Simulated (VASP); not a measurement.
Level of theory: PBEsol GGA with spin-orbit coupling, VASP's PBE PAW potentials (set 64) (plane waves; VASP).

A VASP calculation is set up with these files.

### KPOINTS
```
Automatic mesh
0
Gamma
5 5 3
0 0 0
```

INCAR:
```
# general
SYSTEM     = Mg3Sb2
PREC       = Accurate
ENCUT      = 400
LREAL      = .FALSE.
LASPH      = .TRUE.

# electronic loop
EDIFF      = 1E-6
NELM       = 100
ALGO       = Normal
LMAXMIX    = 4

# smearing
ISMEAR     = 0
SIGMA      = 0.05

# functional
GGA        = PS
GGA_COMPAT = .FALSE.

# spin
MAGMOM     = 0 0 0 0 0 0 0 0 0 0 0 0 0 0 0
LSORBIT    = .TRUE.

# output
LWAVE      = .FALSE.
LCHARG     = .FALSE.
```

POSCAR:
```
Mg3Sb2
1
    2.2790155319    -3.9473708510    -0.0000000000
    2.2790155319     3.9473708510     0.0000000000
    0.0000000000     0.0000000000     7.1789975722
Mg Sb
3 2
Direct
  1.0000000000   0.0000000000   0.0000000000
  0.3333330000   0.6666670000   0.6329262257
  0.6666670000   0.3333330000   0.3670737743
  0.3333330000   0.6666670000   0.2238881102
  0.6666670000   0.3333330000   0.7761118898
```

### KPOINTS_OPT
```
k-points along high-symmetry lines
5
Line-mode
Reciprocal
  0.000000   0.000000   0.000000 ! GAMMA
  0.500000  -0.000000   0.000000 ! M

  0.500000  -0.000000   0.000000 ! M
  0.333333   0.333333   0.000000 ! K

  0.333333   0.333333   0.000000 ! K
  0.000000   0.000000   0.000000 ! GAMMA

  0.000000   0.000000   0.000000 ! GAMMA
  0.000000   0.000000   0.500000 ! A

  0.000000   0.000000   0.500000 ! A
  0.500000  -0.000000   0.500000 ! L

  0.500000  -0.000000   0.500000 ! L
  0.333333   0.333333   0.500000 ! H

  0.333333   0.333333   0.500000 ! H
  0.000000   0.000000   0.500000 ! A

  0.500000  -0.000000   0.500000 ! L
  0.500000  -0.000000   0.000000 ! M

  0.333333   0.333333   0.500000 ! H
  0.333333   0.333333   0.000000 ! K
```

POTCAR, in this order: Mg Sb (PBE.64 set). Program: vasp_ncl.

Output of the run:

OSZICAR:
```
       N       E                     dE             d eps       ncg     rms          rms(c)
DAV:   1     0.423023146877E+02    0.42302E+02   -0.44250E+03   576   0.823E+02
DAV:   2    -0.129020768818E+02   -0.55204E+02   -0.51618E+02   704   0.133E+02
DAV:   3    -0.168075464157E+02   -0.39055E+01   -0.37419E+01   776   0.357E+01
DAV:   4    -0.168791327158E+02   -0.71586E-01   -0.71513E-01   688   0.534E+00
DAV:   5    -0.168804396583E+02   -0.13069E-02   -0.13066E-02   816   0.885E-01    0.496E+00
DAV:   6    -0.163466358916E+02    0.53380E+00   -0.71322E-01   640   0.386E+00    0.302E+00
DAV:   7    -0.162282701044E+02    0.11837E+00   -0.34135E-01   704   0.276E+00    0.187E+00
DAV:   8    -0.162264052104E+02    0.18649E-02   -0.18566E-02   696   0.796E-01    0.812E-01
DAV:   9    -0.162236531641E+02    0.27520E-02   -0.11737E-02   648   0.536E-01    0.216E-01
DAV:  10    -0.162235456733E+02    0.10749E-03   -0.51038E-04   656   0.146E-01    0.506E-02
DAV:  11    -0.162235553368E+02   -0.96634E-05   -0.25137E-05   728   0.317E-02    0.288E-02
DAV:  12    -0.162235594032E+02   -0.40664E-05   -0.48713E-06   656   0.145E-02    0.785E-03
DAV:  13    -0.162235595877E+02   -0.18457E-06   -0.14923E-06   616   0.685E-03
   1 F= -.16223560E+02 E0= -.16222833E+02  d E =-.145301E-02  mag=     0.0000    -0.0000     0.0000
       N       E                     dE             ncg
       N       E                     dE             ncg
       N       E                     dE             ncg
       N       E                     dE             ncg
```

### OUTCAR
```
------------------------ aborting loop because EDIFF is reached ----------------------------------------
  FORCE on cell =-STRESS in cart. coord.  units (eV):
  Direction    XX          YY          ZZ          XY          YZ          ZX
  --------------------------------------------------------------------------------------
  Total        0.0988763      0.0988763     -0.0872262      0.0000000     -0.0000000      0.0000000
  in kB        1.2264615      1.2264616     -1.0819530      0.0000000     -0.0000000      0.0000000
  external PRESSURE =       0.4569900 kB  Pullay stress =       0.0000000 kB
  volume of cell :      129.17
      direct lattice vectors                 reciprocal lattice vectors
     2.279015532 -3.947370851  0.000000000     0.219392976 -0.126666589  0.000000000
     2.279015532  3.947370851  0.000000000     0.219392976  0.126666589  0.000000000
     0.000000000  0.000000000  7.178997572     0.000000000  0.000000000  0.139295214
 POSITION                                       TOTAL-FORCE (eV/Angst)
 -----------------------------------------------------------------------------------
      0.00000      0.00000      0.00000         0.000000      0.000000      0.000000
      2.27902      1.31579      4.54378         0.000000      0.000000      0.008195
      2.27902     -1.31579      2.63522         0.000000     -0.000000     -0.008195
      2.27902      1.31579      1.60729        -0.000000     -0.000000     -0.004590
      2.27902     -1.31579      5.57171        -0.000000     -0.000000      0.004590
 -----------------------------------------------------------------------------------
    total drift:                                0.000000      0.000000     -0.000000
  FREE ENERGIE OF THE ION-ELECTRON SYSTEM (eV)
  ---------------------------------------------------
  free  energy   TOTEN  =       -16.2235595877 eV

  energy  without entropy=      -16.2221065798  energy(sigma->0) =      -16.22283308

 Ion:    1  E_soc:     -0.0000633

 Ion:    2  E_soc:     -0.0001359

 Ion:    3  E_soc:     -0.0001359

 Ion:    4  E_soc:     -0.1217426

 Ion:    5  E_soc:     -0.1217426
```
(Selected blocks of OUTCAR.)

The compound is Mg3Sb2 in the a-la2o3 structure. It was relaxed first. The k-mesh is coarse (spacing up to 0.32 per Å, 2π included), so the numbers may not be converged in it.
